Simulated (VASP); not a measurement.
# BaZn (P4/mmm) in VASP: further runs, part 2 of 2

VASP 6.6.1.

## (5) Single point, PBEsol (31.28 Å³/atom)

This run uses another cell than the first one, of 31.28 Å³/atom.

Input file INCAR:

```
SYSTEM = BaZn
PREC     = Accurate       ! precision mode
ENCUT    = 520            ! plane-wave cutoff, eV
EDIFF    = 1E-6           ! SCF threshold, eV
ISMEAR   = 0              ! smearing method
SIGMA    = 0.05           ! smearing width, eV
LREAL    = .False.        ! projectors in reciprocal space
LASPH    = .True.         ! aspherical terms in the spheres
NELM     = 100            ! most SCF steps
ALGO     = Normal         ! electronic algorithm
ISIF     = 2              ! what is computed and relaxed
LWAVE    = .False.        ! write WAVECAR
LCHARG   = .False.        ! write CHGCAR
GGA      = PS             ! functional
NBANDS   = 18             ! bands
```

Input file KPOINTS:

```
regular mesh
0
Gamma
  8 8 6
  0 0 0
```

Input file POSCAR:

```
BaZn
1.0
    3.9582901823      0.0000000000      0.0000000000
    0.0000000000      3.9582901823      0.0000000000
    0.0000000000      0.0000000000      3.9925196418
Ba Zn
1 1
Direct
    0.0000000000      0.0000000000      0.0000000000
    0.5000000000      0.5000000000      0.5000000000
```

Potentials or basis: VASP PAW PBE potentials, release 64 (Ba_sv, Zn).

Launch:

```sh
cat potpaw_PBE.64/Ba_sv/POTCAR potpaw_PBE.64/Zn/POTCAR > POTCAR
mpirun -np 1 vasp_std > vasp.out
```

OUTCAR:

```text
SYSTEM = BaZn
   PREC = Accurate
   ENCUT = 520
   EDIFF = 1E-6
   ISMEAR = 0
   LREAL = .False.
   LASPH = .True.
   NELM = 100
   ISIF = 2
   GGA = PS

 ion  position               nearest neighbor table
   1  0.000  0.000  0.000-   2 3.44   2 3.44   2 3.44   2 3.44   2 3.44   2 3.44   2 3.44   2 3.44

   2  0.500  0.500  0.500-   1 3.44   1 3.44   1 3.44   1 3.44   1 3.44   1 3.44   1 3.44   1 3.44

  LATTYP: Found a simple tetragonal cell.
 ALAT       =     3.9582901823
 C/A-ratio  =     1.0086475367

  Lattice vectors:

 A1 = (   3.9582901823,   0.0000000000,   0.0000000000)
 A2 = (   0.0000000000,   3.9582901823,   0.0000000000)
 A3 = (   0.0000000000,   0.0000000000,   3.9925196418)

Analysis of symmetry for initial positions (statically):
=====================================================================
 Subroutine PRICEL returns:
 Original cell was already a primitive cell.

 Routine SETGRP: Setting up the symmetry group for a
 simple tetragonal supercell.

 Subroutine GETGRP returns: Found 16 space group operations
 (whereof 16 operations were pure point group operations)
 out of a pool of 16 trial point group operations.

The static configuration has the point symmetry D_4h.

Analysis of symmetry for dynamics (positions and initial velocities):
=====================================================================
[... 156 lines left out ...]

  energy without entropy =       -3.96019365  energy(sigma->0) =       -3.96188215

 E-fermi :   2.3792     XC(G=0):  -9.3454

 val. band max:        2.3765293165   @ k =   0.2500   0.0000   0.1667
 cond. band min:       2.3839135865   @ k =   0.3750   0.0000   0.5000
 fundamental gap:      0.0073842699
 Fermi energy:         2.3791941075

 k-point     1 :       0.0000    0.0000    0.0000
  band No.  band energies     occupation
      1     -25.7566      2.00000
      2     -10.6862      2.00000
      3     -10.6594      2.00000
      4     -10.6594      2.00000
      5      -4.6880      2.00000
      6      -4.6793      2.00000
[... 481 lines left out ...]
      5      -4.6368      2.00000
      6      -4.6308      2.00000
[... 10 lines left out ...]
     17       9.2017      0.00000
     18       9.9801      0.00000

 [... further k-points ...]
[... 5 lines left out ...]
  --------------------------------------------------------------------------------------
  -------------------------------------------------------------------------------------
  Total        0.3811356      0.3811356      0.3578626      0.0000000      0.0000000      0.0000000
  in kB        9.7617517      9.7617517      9.1656773      0.0000000      0.0000000      0.0000000
  external PRESSURE =       9.5630602 kB  Pullay stress =       0.0000000 kB

 VOLUME and BASIS-vectors are now :
 -----------------------------------------------------------------------------
  energy-cutoff  :      520.00
  volume of cell :       62.56
      direct lattice vectors                 reciprocal lattice vectors
     3.958290182  0.000000000  0.000000000     0.252634333  0.000000000  0.000000000
     0.000000000  3.958290182  0.000000000     0.000000000  0.252634333  0.000000000
     0.000000000  0.000000000  3.992519642     0.000000000  0.000000000  0.250468398

 POSITION                                       TOTAL-FORCE (eV/Angst)
 -----------------------------------------------------------------------------------
      0.00000      0.00000      0.00000         0.000000      0.000000      0.000000
      1.97915      1.97915      1.99626         0.000000      0.000000      0.000000
 -----------------------------------------------------------------------------------
    total drift:                                0.000000      0.000000      0.000000

  FREE ENERGIE OF THE ION-ELECTRON SYSTEM (eV)
  ---------------------------------------------------
  free  energy   TOTEN  =        -3.9635706420 eV

  energy  without entropy=       -3.9601936511  energy(sigma->0) =       -3.96188215
```

OSZICAR:

```text
N       E                     dE             d eps       ncg     rms          rms(c)
DAV:   1     0.139782310434E+03    0.13978E+03   -0.10350E+04  2160   0.130E+03
DAV:   2     0.573809583556E+01   -0.13404E+03   -0.12871E+03  2410   0.272E+02
DAV:   3    -0.395989195974E+01   -0.96980E+01   -0.95772E+01  2610   0.763E+01
DAV:   4    -0.416010223328E+01   -0.20021E+00   -0.19969E+00  3014   0.904E+00
DAV:   5    -0.416240341255E+01   -0.23012E-02   -0.22995E-02  2746   0.824E-01    0.398E+00
DAV:   6    -0.398213629331E+01    0.18027E+00   -0.11240E+00  2364   0.122E+01    0.212E+00
DAV:   7    -0.396798532433E+01    0.14151E-01   -0.69312E-02  2394   0.310E+00    0.119E+00
DAV:   8    -0.396359966606E+01    0.43857E-02   -0.94069E-03  2684   0.780E-01    0.110E-01
DAV:   9    -0.396355352286E+01    0.46143E-04   -0.69806E-04  2768   0.255E-01    0.410E-02
DAV:  10    -0.396356879413E+01   -0.15271E-04   -0.74507E-05  2712   0.588E-02    0.854E-03
DAV:  11    -0.396357078001E+01   -0.19859E-05   -0.64221E-06  2584   0.253E-02    0.229E-03
DAV:  12    -0.396357064195E+01    0.13806E-06   -0.82145E-07  1372   0.911E-03
   1 F= -.39635706E+01 E0= -.39618821E+01  d E =-.337699E-02
```

stdout:

```text
POSCAR found type information on POSCAR BaZn
 POSCAR found :  2 types and       2 ions
 scaLAPACK will be used
 -----------------------------------------------------------------------------
|                                                                             |
|                                                                             |
|     You enforced a specific xc type in the INCAR file but a different       |
|     I HOPE YOU KNOW WHAT YOU ARE DOING!                                     |
|                                                                             |
 -----------------------------------------------------------------------------

 LDA part: xc-table for (Slater+PW92), standard interpolation
 POSCAR, INCAR and KPOINTS ok, starting setup
 FFT: planning ... GRIDC
 FFT: planning ... GRID_SOFT
 FFT: planning ... GRID
 WAVECAR not read
 entering main loop
```

Run time: 71 s. Hardware: 1 thread of AMD EPYC 7R43 (Zen 3), shared host; peak memory 0.18 GiB.

What came out:

```yaml
Free_energy: -3.9636 eV
Pressure: 1.0 GPa
Band_gap_on_the_k_mesh: zero (bands 11 and 12 overlap by 2.35 eV)
```

Caveat: the PAW data sets were made with another functional, which shifts forces and pressure a little; spin-orbit coupling is left out, which moves the levels of the heavy elements.

## (6) Single point, PBEsol (30.64 Å³/atom)

This run uses another cell than the first one, of 30.64 Å³/atom.

Input file INCAR:

```
  ALGO = Normal
  EDIFF = 1E-6
  ENCUT = 520
  GGA = PS
  ISIF = 2
  ISMEAR = 0
  LASPH = True
  LCHARG = False
  LREAL = False
  LWAVE = False
  NBANDS = 18
  NELM = 60
  PREC = Accurate
  SIGMA = 0.05
```

Input file KPOINTS:

```
k-points
0
Gamma
  8 8 6
```

Input file POSCAR:

```
BaZn
1.0
    3.9311777549      0.0000000000      0.0000000000
    0.0000000000      3.9311777549      0.0000000000
    0.0000000000      0.0000000000      3.9651727586
Ba Zn
1 1
Direct
    0.0000000000      0.0000000000      0.0000000000
    0.5000000000      0.5000000000      0.5000000000
```

Potentials or basis: VASP PAW PBE potentials, release 64 (Ba_sv, Zn).

Launch:

```sh
cat potpaw_PBE.64/Ba_sv/POTCAR potpaw_PBE.64/Zn/POTCAR > POTCAR
mpirun -np 1 vasp_std > vasp.out
```

It took 52 s on 1 thread of Intel Xeon Platinum 8259CL at 2.50GHz (Skylake/Cascade Lake), shared host; peak memory 0.21 GiB.

Results (log left out):

| Quantity | Value |
| --- | --- |
| Free energy | -3.9536 eV |
| Pressure | 1.5 GPa |
| Band gap on the k mesh | zero (bands 11 and 12 overlap by 2.45 eV) |

Levels at points of the mesh, in eV from the Fermi level:
```tsv
k point	band 7	band 8	band 9	band 10	band 11	band 12	band 13	band 14	band 15	band 16
(0.00, 0.00, 0.00)	-7.00	-7.00	-7.00	-5.56	0.42	0.43	4.13	4.24	4.24	5.38
(0.50, 0.00, 0.00)	-6.99	-6.99	-6.97	-3.15	-2.00	1.06	1.61	1.73	5.67	6.14
(0.50, 0.50, 0.00)	-7.04	-7.04	-6.93	-3.91	0.98	0.98	1.06	3.37	3.37	5.19
(0.00, 0.00, 0.50)	-6.98	-6.98	-6.97	-3.19	-1.99	1.04	1.72	1.72	5.72	6.17
(0.50, 0.00, 0.50)	-7.04	-7.04	-6.92	-3.95	0.95	1.01	1.03	3.44	3.48	5.29
(0.50, 0.50, 0.50)	-6.98	-6.93	-6.92	-1.73	-1.48	-1.47	-1.47	6.53	6.62	6.62
```

Caveat: the PAW data sets were made with another functional, which shifts forces and pressure a little; spin-orbit coupling is left out, which moves the levels of the heavy elements.

## (7) Overview

```tsv
task	cell	cutoff (eV)	gap on the mesh (eV)	pressure (GPa)
single point	a = 3.985, b = 3.985, c = 4.019 Å, 2 atoms	520	none	0.4
single point	a = 4.011, b = 4.011, c = 4.046 Å, 2 atoms	520	none	-0.1
relaxation of shape and atoms at fixed volume	relaxed from a = 4.011, b = 4.011, c = 4.046 Å, 2 atoms	600	none	-0.1
single point	a = 3.958, b = 3.958, c = 3.993 Å, 2 atoms	520	none	1.0
single point	a = 3.931, b = 3.931, c = 3.965 Å, 2 atoms	520	none	1.5
```

Alike in all rows: level PBEsol; potentials or basis VASP PAW PBE potentials, release 64 (Ba_sv, Zn); no spin polarisation; k mesh 8 × 8 × 6; smearing gaussian 0.05 eV.

Caveats: the PAW data sets were made with another functional, which shifts forces and pressure a little; spin-orbit coupling is left out, which moves the levels of the heavy elements.

Absolute energies hang on the potentials; compare differences alone.
